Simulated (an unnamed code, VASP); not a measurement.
# InCl3 (InCl3 monolayer): VASP beside the unnamed code, part 2 of 2

Wanted: the spread between two codes on one cell, functional and k mesh. Of the first pair: The structure shown is the start of the unnamed-code relaxation below; VASP solves that cell, so the two are compared at the walk's first step.

VASP 6.6.1 and the unnamed code.

So far: Set-up; the unnamed code: relaxation, PBE with D4; VASP: single point, PBE with D4, start cell, pair 1.

### Step 3. VASP: single point, PBE with D4, start cell, pair 1 (continued)

Level of this step: PBE with D4; plane waves and PAW (Cl, In_d) (VASP).

Numbers of over 12 decimals in the logs are rounded to 6 here.

From OUTCAR (step 3):

```text
ion  position               nearest neighbor table
   1  0.640  0.000  0.462-   8 2.38   7 2.38
   2  0.000  0.640  0.462-   8 2.38   7 2.38
   3  0.360  0.360  0.462-   7 2.38   8 2.38
   4  0.360  0.000  0.538-   7 2.38   8 2.38
   5  1.000  0.360  0.538-   7 2.38   8 2.38
   6  0.640  0.640  0.538-   8 2.38   7 2.38
   7  0.333  0.667  0.500-   5 2.38   3 2.38   2 2.38   6 2.38   4 2.38   1 2.38   8 3.49   8 3.49
                             8 3.49
   8  0.667  0.333  0.500-   2 2.38   6 2.38   5 2.38   3 2.38   1 2.38   4 2.38   7 3.49   7 3.49
                             7 3.49

  LATTYP: Found a hexagonal cell.
 ALAT       =     6.0515000000
 C/A-ratio  =     6.0413920516

 Subroutine GETGRP returns: Found 12 space group operations
 (whereof 12 operations were pure point group operations)

The static configuration has the point symmetry D_3d.

 Found      7 irreducible k-points:

   k-points           NKPTS =      7   k-points in BZ     NKDIM =      7   number of bands    NBANDS=     42

   dimension x,y,z NGX =    40 NGY =   40 NGZ =  240
   dimension x,y,z NGXF=    80 NGYF=   80 NGZF=  480

   ENCUT  =  400.0 eV  29.40 Ry    5.42 a.u.   9.87  9.87 59.62*2*pi/ulx,y,z

   NELECT =      68.0000    total number of electrons

 k-points in reciprocal lattice and weights: Automatic mesh
   0.00000000  0.00000000  0.00000000       0.028
   0.16666667  0.00000000  0.00000000       0.167
   0.33333333  0.00000000  0.00000000       0.167
   0.50000000  0.00000000  0.00000000       0.083
   0.16666667  0.16666667  0.00000000       0.167
   0.33333333  0.16666667  0.00000000       0.333
   0.33333333  0.33333333  0.00000000       0.056

 dipolmoment           0.000000      0.000000     -0.000000 electrons x Angstroem

 average (electrostatic) potential at core
       1 -99.9765       2 -99.9765       3 -99.9765       4 -99.9765       5 -99.9765
       6 -99.9765       7-105.4736       8-105.4736

 E-fermi :  -3.7376

 k-point     1 :       0.0000    0.0000    0.0000
  band No.  band energies     occupation
    ...
     30      -6.8834      2.00000
     31      -6.5764      2.00000
     32      -6.5764      2.00000
     33      -6.3510      2.00000
     34      -6.3510      2.00000
     35      -1.1242      0.00000
     36      -0.9704      0.00000
     37       0.8148      0.00000
     38       1.2647      0.00000
     39       1.3142      0.00000
    ...

 k-point     2 :       0.1667    0.0000    0.0000
  band No.  band energies     occupation
    ...
     30      -6.8010      2.00000
     31      -6.7540      2.00000
     32      -6.7005      2.00000
     33      -6.4477      2.00000
     34      -6.3754      2.00000
     35      -0.9502      0.00000
     36      -0.9064      0.00000
     37       1.1096      0.00000
     38       1.2969      0.00000
     39       1.4450      0.00000
    ...

 k-point     3 :       0.3333    0.0000    0.0000
  band No.  band energies     occupation
    ...
     30      -6.7772      2.00000
     31      -6.7074      2.00000
     32      -6.6657      2.00000
     33      -6.5551      2.00000
     34      -6.5186      2.00000
     35      -0.9787      0.00000
     36      -0.5995      0.00000
     37       1.3653      0.00000
     38       1.5415      0.00000
     39       1.6779      0.00000
    ...

  DFT-D4 for vdW energy calculation

  Edisp (eV):   -1.51064

  Total      17.97567    17.97567    16.04155    -0.00000    -0.00000     0.00000
  in kB      24.83928    24.83928    22.16665    -0.00000    -0.00000     0.00000
  external pressure =       23.95 kB  Pullay stress =        0.00 kB

  energy-cutoff  :      400.00
  volume of cell :     1159.46
      direct lattice vectors                 reciprocal lattice vectors
     6.051500000  0.000000000  0.000000000     0.165248286  0.095406137  0.000000000
    -3.025750000  5.240753000  0.000000000     0.000000000  0.190812274  0.000000000
     0.000000000  0.000000000 36.559484000     0.000000000  0.000000000  0.027352684

 POSITION                                       TOTAL-FORCE (eV/Angst)
 -----------------------------------------------------------------------------------
      3.87296      0.00000     16.90000         1.308130     -0.000000     -1.953895
     -1.93648      3.35408     16.90000        -0.654065      1.132874     -1.953895
      1.08927      1.88667     16.90000        -0.654065     -1.132874     -1.953895
      2.17854      0.00000     19.65948        -1.308130      0.000000      1.953895
      4.96223      1.88667     19.65948         0.654065     -1.132874      1.953895
      1.93648      3.35408     19.65948         0.654065      1.132874      1.953895
     -0.00000      3.49384     18.27974        -0.000000     -0.000000      0.000000
      3.02575      1.74692     18.27974         0.000000      0.000000      0.000000
 -----------------------------------------------------------------------------------
    total drift:                               -0.000000     -0.000000     -0.000000

  FREE ENERGIE OF THE ION-ELECTRON SYSTEM (eV)
  ---------------------------------------------------
  free  energy   TOTEN  =       -24.6213633316 eV

  energy  without entropy=      -24.6213633316  energy(sigma->0) =      -24.62136333

 vacuum level on the upper side and lower side of the slab         1.531         1.531

 total charge
# of ion       s       p       d       tot
------------------------------------------
    1        1.608   3.579   0.000   5.187
    2        1.608   3.579   0.000   5.187
    3        1.608   3.579   0.000   5.187
    4        1.608   3.579   0.000   5.187
    5        1.608   3.579   0.000   5.187
    6        1.608   3.579   0.000   5.187
    7        0.701   0.790  10.082  11.573
    8        0.701   0.790  10.082  11.573
--------------------------------------------------
tot         11.050  23.053  20.163  54.266

[... 3 further parts left out ...]
```

The gap is read on the k-mesh alone, so it is an upper bound where the band edges lie off the mesh.

### Step 4. Side by side

Known differences besides the potentials themselves: the unnamed code cuts the interaction across the vacuum, VASP repeats the sheet with a dipole correction (LDIPOL); the cutoff is 420 eV in the unnamed code and 400 eV in VASP. Total energies have different zeros and are not compared.

Forces (eV/Å; atoms numbered as in POSCAR):

| atom | unnamed code x, y, z | VASP x, y, z |
| --- | --- | --- |
| Cl1 | 1.308, 0.000, -1.955 | 1.308, 0.000, -1.954 |
| Cl2 | -0.654, 1.133, -1.955 | -0.654, 1.133, -1.954 |
| Cl3 | -0.654, -1.133, -1.955 | -0.654, -1.133, -1.954 |
| Cl4 | -1.308, 0.000, 1.955 | -1.308, 0.000, 1.954 |
| Cl5 | 0.654, -1.133, 1.955 | 0.654, -1.133, 1.954 |
| Cl6 | 0.654, 1.133, 1.955 | 0.654, 1.133, 1.954 |
| In7 | 0.000, 0.000, 0.000 | 0.000, 0.000, 0.000 |
| In8 | 0.000, 0.000, 0.000 | 0.000, 0.000, 0.000 |

The forces differ by 0.7 meV/Å r.m.s., which is 0.1 % of the r.m.s. force of 1.176 eV/Å (both taken over all components). Where the cell holds vacuum, a pressure given here is an average over it and none of the material.

### Step 5. The unnamed code: relaxation, PBE with D4

This run makes the geometry at which the two programs are then compared.

The structure compared here is the end of the unnamed-code relaxation.

This is the run of step 2 again, met here at its other cell.

### Step 6. VASP: single point, PBE with D4, relaxed cell, pair 2

The same cell, functional, mesh and smearing now go to VASP, with its own data sets.

File INCAR:

```
SYSTEM = InCl3
PREC = Accurate
ENCUT = 400
EDIFF = 1E-06
NELM = 120
ISMEAR = -1
SIGMA = 0.05
LREAL = .FALSE.
ALGO = Normal
GGA = PE
IVDW = 13
NBANDS = 42
LORBIT = 11
LWAVE = .FALSE.
LCHARG = .FALSE.
ISIF = 2
LDIPOL = .TRUE.
IDIPOL = 3
DIPOL = 0.5 0.5 0.5
LVHAR = .TRUE.
LASPH = .TRUE.
GGA_COMPAT = .FALSE.
EFERMI = MIDGAP
NELMDL = -8
KPAR = 2
```

File POSCAR:

```
InCl3
1.0
    6.4585852738      0.0000000000      0.0000000000
   -3.2292926369      5.5932989197      0.0000000000
    0.0000000000      0.0000000000     36.5594840013
Cl In
6 2
Direct
    0.6471219803      0.0000000000      0.4601514505
    0.0000000000      0.6471219803      0.4601514505
    0.3528780197      0.3528780197      0.4601514505
    0.3528780197      0.0000000000      0.5398485495
    0.0000000000      0.3528780197      0.5398485495
    0.6471219803      0.6471219803      0.5398485495
    0.3333333333      0.6666666667      0.5000000000
    0.6666666667      0.3333333333      0.5000000000
```

File KPOINTS:

```
Automatic mesh
0
Gamma
6 6 1
0 0 0
```

PAW data sets: Cl and In_d (PBE family, release 64).

Launch:

```
$ mpirun -np 2 vasp_std
```

The program printed:

```text
[... set-up lines as in an earlier step ...]
 entering main loop
       N       E                     dE             d eps       ncg     rms          rms(c)
DAV:   1     0.590435097796E+03    0.59044E+03   -0.20497E+04   748   0.922E+02
DAV:   2     0.110245347894E+03   -0.48019E+03   -0.46623E+03   848   0.241E+02
DAV:   3    -0.200873112016E+02   -0.13033E+03   -0.12981E+03   756   0.131E+02
DAV:   4    -0.262332044224E+02   -0.61459E+01   -0.61228E+01   744   0.393E+01
[...]
DAV:  22    -0.249830984900E+02   -0.48050E-05   -0.36227E-07   488   0.879E-03    0.974E-04
DAV:  23    -0.249831020160E+02   -0.35261E-05   -0.27116E-07   488   0.237E-03    0.461E-04
DAV:  24    -0.249831028852E+02   -0.86916E-06   -0.73093E-08   504   0.203E-03
   1 F= -.26261611E+02 E0= -.26261611E+02  d E =-.216431E-17
```

Hardware: 2 MPI ranks of Intel Xeon Platinum 8559C (Emerald Rapids), shared host.

OUTCAR, selected parts (step 6):

```text
  Edisp (eV):   -1.27851

  Total      -0.13021    -0.13021    -0.12215     0.00000     0.00000     0.00000
  in kB      -0.15796    -0.15796    -0.14819     0.00000     0.00000     0.00000
  external pressure =       -0.15 kB  Pullay stress =        0.00 kB

 POSITION                                       TOTAL-FORCE (eV/Angst)
 -----------------------------------------------------------------------------------
      4.17949      0.00000     16.82290         0.000510      0.000000      0.000004
     -2.08975      3.61955     16.82290        -0.000255      0.000442      0.000004
      1.13955      1.97375     16.82290        -0.000255     -0.000442      0.000004
      2.27909      0.00000     19.73658        -0.000510     -0.000000     -0.000004
     -1.13955      1.97375     19.73658         0.000255     -0.000442     -0.000004
      2.08975      3.61955     19.73658         0.000255      0.000442     -0.000004
     -0.00000      3.72887     18.27974        -0.000000      0.000000      0.000000
      3.22929      1.86443     18.27974        -0.000000     -0.000000      0.000000
 -----------------------------------------------------------------------------------
    total drift:                                0.000000      0.000000      0.000000

  FREE ENERGIE OF THE ION-ELECTRON SYSTEM (eV)
  ---------------------------------------------------
  free  energy   TOTEN  =       -26.2616107149 eV

  energy  without entropy=      -26.2616107149  energy(sigma->0) =      -26.26161071

[... 1 part as in an earlier step ...]

[... 2 further parts left out ...]
[key lines of the parts left out:]
E-fermi :  -4.8494
```

### Step 7. Side by side

Both answers:

| quantity | unnamed code | VASP | difference |
| --- | --- | --- | --- |
| gap on the k mesh (eV) | 3.867 | 3.881 | -0.014 |

A gap on the mesh is an upper bound, since the band edges may lie between its points. Where the cell holds vacuum, a pressure given here is an average over it and none of the material.

### Step 8. Summary of results

```yaml
r_m_s_force_difference_single_point_pbe_with_d4_start_cell_pair_1: 0.060 % of the r.m.s. force
difference_in_gap_on_the_k_mesh_single_point_pbe_with_d4_relaxed_cell_pair_2: -0.014 eV
```

The difference in gap on the k mesh is -0.014 eV (single point, PBE with D4, relaxed cell, pair 2), within the 0.08 eV picked in this series as the mark of a large difference. How closely two codes agree says nothing of how well the functional describes the real material.

[Lines on the potential files, build, host, timing and source positions are cut from VASP's logs without a mark.]

[Logs are printed without paths, hosts, clocks, repeated set-up lines and the standing remarks that a program may print on its own settings, such as how far it seeks lower states.]

[Hosts, paths, dates, database ids (printed as entryN), source tags and the programs' standing remarks are cut or masked in the printed files.]

[VASP runs that did not converge can be left out without a line of their own.]
